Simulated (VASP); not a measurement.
# TiMo (P4/mmm) in VASP: notebook, part 2 of 2

VASP 6.6.1.

### 4 Relaxation of cell and atoms, PBE

This run uses another cell than the first one, of 17.55 Å³/atom.

INCAR

```
SYSTEM = TiMo
PREC     = Accurate       ! precision mode
ENCUT    = 500            ! plane-wave cutoff, eV
EDIFF    = 1E-7           ! SCF threshold, eV
ISMEAR   = 0              ! smearing method
SIGMA    = 0.1            ! smearing width, eV
LREAL    = .False.        ! projectors in reciprocal space
LASPH    = .True.         ! aspherical terms in the spheres
NELM     = 120            ! most SCF steps
ALGO     = Normal         ! electronic algorithm
ISIF     = 3              ! what is computed and relaxed
LWAVE    = .False.        ! write WAVECAR
LCHARG   = .False.        ! write CHGCAR
GGA      = PE             ! functional
IBRION   = 2              ! ionic algorithm
NSW      = 90             ! ionic steps
EDIFFG   = -0.04          ! ionic threshold
GGA_COMPAT= .False.      
NELMIN   = 4
```

KPOINTS

```
Automatic mesh
0
Gamma
  6 6 6
  0 0 0
```

POSCAR

```
TiMo
1.0
    3.6729363909      0.0000000000      0.0000000000
    0.0000000000      3.6729363909      0.0000000000
    0.0000000000      0.0000000000      2.6015821745
Ti Mo
1 1
Direct
    0.0000000000      0.0000000000      0.0000000000
    0.5000000000      0.5000000000      0.0000000000
```

Potentials or basis: VASP PAW PBE potentials, release 64 (Ti_sv, Mo_sv).

Command:

```
cat potpaw_PBE.64/Ti_sv/POTCAR potpaw_PBE.64/Mo_sv/POTCAR > POTCAR
mpirun -np 1 vasp_std > vasp.out
```

OUTCAR:

```text
SYSTEM = TiMo
   PREC = Accurate
   ENCUT = 500
   EDIFF = 1E-7
   ISMEAR = 0
   LREAL = .False.
   LASPH = .True.
   NELM = 120
   ISIF = 3
   GGA = PE
   IBRION = 2
   NSW = 90
   EDIFFG = -0.04
   NELMIN = 4

 ion  position               nearest neighbor table
   1  0.000  0.000  0.000-   2 2.60   2 2.60   2 2.60   2 2.60
   2  0.500  0.500  0.000-   1 2.60   1 2.60   1 2.60   1 2.60

  LATTYP: Found a simple tetragonal cell.
 ALAT       =     3.6729363909
 C/A-ratio  =     0.7083112523

  Lattice vectors:

 A1 = (   3.6729363909,   0.0000000000,   0.0000000000)
 A2 = (   0.0000000000,   3.6729363909,   0.0000000000)
 A3 = (   0.0000000000,   0.0000000000,   2.6015821745)

Analysis of symmetry for initial positions (statically):
=====================================================================
 Subroutine PRICEL returns:
 Original cell was already a primitive cell.

 Routine SETGRP: Setting up the symmetry group for a
 simple tetragonal supercell.

 Subroutine GETGRP returns: Found 16 space group operations
 (whereof 16 operations were pure point group operations)
 out of a pool of 16 trial point group operations.

The static configuration has the point symmetry D_4h.

Analysis of symmetry for dynamics (positions and initial velocities):
=====================================================================
 Subroutine PRICEL returns:
 Original cell was already a primitive cell.

 Routine SETGRP: Setting up the symmetry group for a
 simple tetragonal supercell.

 Subroutine GETGRP returns: Found 16 space group operations
 (whereof 16 operations were pure point group operations)
 out of a pool of 16 trial point group operations.

The dynamic configuration has the point symmetry D_4h.

 Subroutine INISYM returns: Found 16 space group operations
 (whereof 16 operations are pure point group operations),
 and found     1 'primitive' translations

----------------------------------------------------------------------------------------

                                     Primitive cell

  volume of cell :      35.0965

  direct lattice vectors                    reciprocal lattice vectors
     3.672936391  0.000000000  0.000000000     0.272261726  0.000000000  0.000000000
     0.000000000  3.672936391  0.000000000     0.000000000  0.272261726  0.000000000
     0.000000000  0.000000000  2.601582174     0.000000000  0.000000000  0.384381477

  length of vectors
     3.672936391  3.672936391  2.601582174     0.272261726  0.272261726  0.384381477

  position of ions in fractional coordinates (direct lattice)
     0.000000000  0.000000000  0.000000000
     0.500000000  0.500000000  0.000000000

  ion indices of the primitive-cell ions
   primitive index   ion index
                 1           1
                 2           2

----------------------------------------------------------------------------------------

 KPOINTS: Automatic mesh

Automatic generation of k-mesh.
 Grid dimensions read from file:
 generate k-points for:    6    6    6

 Generating k-lattice:

[... 43 lines left out ...]
   k-points           NKPTS =     40   k-points in BZ     NKDIM =     40   number of bands    NBANDS=     17
   number of dos      NEDOS =    301   number of ions     NIONS =      2
   total plane-waves  NPLWV =  15680
   dimension x,y,z NGX =    28 NGY =   28 NGZ =   20
   dimension x,y,z NGXF=    56 NGYF=   56 NGZF=   40
   ions per type =               1   1
   NGX,Y,Z   is equivalent  to a cutoff of  12.67, 12.67, 12.78 a.u.
   NGXF,Y,Z  is equivalent  to a cutoff of  25.35, 25.35, 25.56 a.u.
 SYSTEM =  TiMo
   PREC   = accura    normal or accurate (medium, high low for compatibility)
   ISTART =      0    job   : 0-new  1-cont  2-samecut
   ICHARG =      2    charge: 1-file 2-atom 10-const
   ISPIN  =      1    spin polarized calculation?
   LNONCOLLINEAR =      F non collinear calculations
   LSORBIT =      F    spin-orbit coupling
   LASPH  =      T    aspherical Exc in radial PAW
   ENCUT  =  500.0 eV  36.75 Ry    6.06 a.u.   6.70  6.70  4.74*2*pi/ulx,y,z
   NELM   =    120;   NELMIN=  4; NELMDL= -5     # of ELM steps
   EDIFF  = 0.1E-06   stopping-criterion for ELM
   LREAL  =      F    real-space projection
   EDIFFG = -.4E-01   stopping-criterion for IOM
   NSW    =     90    number of steps for IOM
   IBRION =      2    ionic relax: 0-MD 1-quasi-New 2-CG
   NFREE  =      1    steps in history (QN), initial steepest desc. (CG)
   ISIF   =      3    stress and relaxation
   ISYM   =      2    0-nonsym 1-usesym 2-fastsym
   POTIM  = 0.5000    time-step for ionic-motion
   TEBEG  =    0.0;   TEEND  =   0.0 temperature during run
   PSTRESS=    0.0 pullay stress
   NELECT =      26.0000    total number of electrons
   NUPDOWN=      -1.0000    fix difference up-down
   EMIN   =  10.00;   EMAX   =-10.00  energy-range for DOS
   EFERMI =   0.00;   METHOD = LEGACY
   ISMEAR =     0;   SIGMA  =   0.10  broadening in eV -4-tet -1-fermi 0-gaus
   EFERMI_NEDOS =   21; number of points for ismear=-14 and -15
   IALGO  =     38    algorithm
   IMIX   =      4    mixing-type and parameters
     AMIX     =   0.40;   BMIX     =  1.00
     AMIX_MAG =   1.60;   BMIX_MAG =  1.00
  volume/ion in A,a.u.               =      17.55       118.42
  Fermi-wavevector in a.u.,A,eV,Ry     =   1.481305  2.799261 29.854782  2.194265
  Thomas-Fermi vector in A             =   2.595232
   LORBIT       =      0    0 simple, 1 ext, 2 COOP (PROOUT), +10 PAW based schemes
   GGA     = PE    functional components
   LHFCALC =     F    Hartree Fock is set to
   AEXX    =    0.0000 exact exchange contribution
   IVDW    =     0    specifies the selected vdW correction
   LEPSILON=     F    determine dielectric tensor
   LRPA    =     F    only Hartree local field effects (RPA)
 conjugate gradient relaxation of ions
 non-spin polarized calculation
 Gauss-broadening in eV      SIGMA  =   0.10
  energy-cutoff  :      500.00
  volume of cell :       35.10
 maximum number of plane-waves:       932
 NGX is ok and might be reduce to    28
   NGX = 13   NGY = 13   NGZ =  9

--------------------------------------- Ionic step        1  -------------------------------------------

 number of electron      25.9999995 magnetization

 Free energy of the ion-electron system (eV)
  ---------------------------------------------------
  ext. energy  EPLUGINS =         0.00000000
  ---------------------------------------------------
  free energy    TOTEN  =       -17.07805865 eV

  energy without entropy =      -17.06348068  energy(sigma->0) =      -17.07076966

------------------------ aborting loop because EDIFF is reached ----------------------------------------

  FORCE on cell =-STRESS in cart. coord.  units (eV):
  Direction    XX          YY          ZZ          XY          YZ          ZX
  --------------------------------------------------------------------------------------
  -------------------------------------------------------------------------------------
  Total        0.1856596      0.1856596      0.5271832      0.0000000      0.0000000     -0.0000000
  in kB        8.4754684      8.4754684     24.0662127      0.0000000      0.0000000     -0.0000000
  external PRESSURE =      13.6723831 kB  Pullay stress =       0.0000000 kB
[... 59 lines left out ...]
--------------------------------------- Ionic step        3  -------------------------------------------

 number of electron      25.9999996 magnetization

 Free energy of the ion-electron system (eV)
  ---------------------------------------------------
  ext. energy  EPLUGINS =         0.00000000
  ---------------------------------------------------
  free energy    TOTEN  =       -17.08003885 eV

  energy without entropy =      -17.06554380  energy(sigma->0) =      -17.07279133

 E-fermi :   9.0720     XC(G=0): -11.9286

 val. band max:        9.0483726671   @ k =   0.5000   0.1667   0.1667
 cond. band min:       9.0779176680   @ k =   0.5000   0.3333   0.1667
 fundamental gap:      0.0295450009
 Fermi energy:         9.0720150370

 k-point     1 :       0.0000    0.0000    0.0000
  band No.  band energies     occupation
      1     -51.4710      2.00000
      2     -47.4628      2.00000
      3     -25.6746      2.00000
      4     -25.6746      2.00000
      5     -24.8972      2.00000
      6     -23.5961      2.00000
[... 457 lines left out ...]
      4     -25.4786      2.00000
      5     -25.4399      2.00000
      6     -23.9300      2.00000
[... 9 lines left out ...]
     16      10.5424      0.00000
     17      10.7124      0.00000

 [... further k-points ...]

------------------------ aborting loop because EDIFF is reached ----------------------------------------

  FORCE on cell =-STRESS in cart. coord.  units (eV):
  Direction    XX          YY          ZZ          XY          YZ          ZX
  --------------------------------------------------------------------------------------
  -------------------------------------------------------------------------------------
  Total       -0.0441189     -0.0441189      0.0287925      0.0000000      0.0000000      0.0000000
  in kB       -1.9933250     -1.9933250      1.3008696      0.0000000      0.0000000      0.0000000
  external PRESSURE =      -0.8952602 kB  Pullay stress =       0.0000000 kB
[... 17 lines left out ...]
  FREE ENERGIE OF THE ION-ELECTRON SYSTEM (eV)
  ---------------------------------------------------
  free  energy   TOTEN  =       -17.0800388513 eV

  energy  without entropy=      -17.0655438024  energy(sigma->0) =      -17.07279133

 reached required accuracy - stopping structural energy minimisation
```

It took 35 s on 1 thread of Intel Xeon 8481C, shared host; peak memory 0.16 GiB.

What came out:

| Quantity | Value |
| --- | --- |
| Free energy | -17.0800 eV |
| Relaxed volume | 17.73 Å³/atom |
| Relaxed cell | a = 3.681 Å, b = 3.681 Å, c = 2.617 Å, α = 90.00°, β = 90.00°, γ = 90.00° |
| Space group after relaxing (to 0.1 Å) | P4/mmm (No. 123) |
| Energy gained by relaxing | 1.0 meV/atom |
| Ionic steps | 3 |
| Pressure after relaxing | -0.1 GPa |
| Band gap on the k mesh | zero (bands 13 and 14 overlap by 2.54 eV) |

Stress tensor (GPa, compression positive):
```
-0.20  0.00  0.00
 0.00 -0.20  0.00
 0.00  0.00  0.13
```

The path:
```
step  energy change (eV)  largest force (eV/Å)  pressure (GPa)  volume (Å³)
   1              0.0000                0.0000            1.37        35.10
   2              0.0003                0.0000           -1.58        35.86
   3             -0.0020                0.0000           -0.09        35.46
```

Final structure:
```
Ti Mo
1.0
     3.68080    0.00000    0.00000
     0.00000    3.68080    0.00000
     0.00000    0.00000    2.61741
Ti Mo
1 1
Cartesian
  0.0000 0.0000 0.0000
  1.8404 1.8404 0.0000
```

Caveat: the k points lie up to 0.40 Å⁻¹ apart in the final cell, too coarse for converged energies and pressures of a metal.

### 5 Single point, PBE

INCAR

```
ALGO = Normal ; EDIFF = 1E-6
ENCUT = 500 ; GGA = PE
GGA_COMPAT = False ; ISIF = 2
ISMEAR = 0 ; LASPH = True
LCHARG = False ; LREAL = False
LWAVE = False ; NBANDS = 20
NELM = 120 ; PREC = Accurate
SIGMA = 0.1
```

KPOINTS

```
k-points
0
Gamma
  4 4 8
```

POSCAR

```
TiMo
1.0
    3.9551037900      0.0000000000      0.0000000000
    0.0000000000      3.9551037900      0.0000000000
    0.0000000000      0.0000000000      2.0717047200
Ti Mo
1 1
Direct
    0.0000000000      0.0000000000      0.0000000000
    0.5000000000      0.5000000000      0.0000000000
```

Command:

```
cat potpaw_PBE.64/Ti_sv/POTCAR potpaw_PBE.64/Mo_sv/POTCAR > POTCAR
mpirun -np 1 vasp_std > vasp.out
```

Wall time 17 s (1 thread of Intel Xeon 8481C, shared host); peak memory 0.15 GiB.

It converged, with:

```yaml
Free_energy: -15.0413 eV
Pressure: 38.9 GPa
Band_gap_on_the_k_mesh: zero (bands 13 and 14 overlap by 2.32 eV)
```

Stress tensor (GPa, compression positive):
```
  6.31   0.00   0.00
  0.00   6.31   0.00
  0.00   0.00 104.10
```

Levels at points of the mesh, in eV from the Fermi level:
```csv
k point,band 11,band 12,band 13,band 14,band 15,band 16
"(0.00, 0.00, 0.00)",-4.38,-3.25,-1.46,2.81,4.12,4.15
"(0.50, 0.00, 0.00)",-3.12,-2.14,-1.47,-0.40,-0.08,1.16
"(0.50, 0.50, 0.00)",-2.47,-1.49,-0.75,-0.75,-0.54,1.44
"(0.00, 0.00, 0.50)",-0.82,-0.82,-0.22,-0.14,-0.05,2.83
"(0.50, 0.00, 0.50)",-2.19,-1.47,1.02,1.23,2.34,2.57
"(0.50, 0.50, 0.50)",-0.66,-0.66,0.12,1.08,2.10,3.27
```

Caveat: the k points lie up to 0.40 Å⁻¹ apart, too coarse for converged energies and pressures of a metal; atoms lie so close that the PAW spheres overlap strongly, which falsifies energies and pressures.

### 6 Overview

```tsv
task	cell	k mesh	gap on the mesh (eV)	pressure (GPa)	relaxed volume (Å³/atom)
relaxation of cell and atoms	relaxed from a = 3.955, b = 3.955, c = 2.072 Å, 2 atoms	4 × 4 × 8	none	0.0	17.50
single point	a = 3.678, b = 3.678, c = 2.619 Å, 2 atoms	6 × 6 × 6	none	0.0	-
relaxation of cell and atoms	relaxed from a = 3.673, b = 3.673, c = 2.602 Å, 2 atoms	6 × 6 × 6	none	-0.1	17.73
single point	a = 3.955, b = 3.955, c = 2.072 Å, 2 atoms	4 × 4 × 8	none	38.9	-
```

Alike in all rows: level PBE; potentials or basis VASP PAW PBE potentials, release 64 (Ti_sv, Mo_sv); no spin polarisation; cutoff (eV) 500; smearing gaussian 0.1 eV.

Caveats: all runs use coarse meshes; a cell axis changed by over 15 % at a fixed basis, so the end point is rough (at least some runs); atoms lie so close that the PAW spheres overlap strongly, which falsifies energies and pressures (at least some runs).

Total energies depend on the potentials used, so only differences within one code and one set of settings carry meaning.

The gap in the log of VASP goes by the Fermi energy; the results here count the filled bands.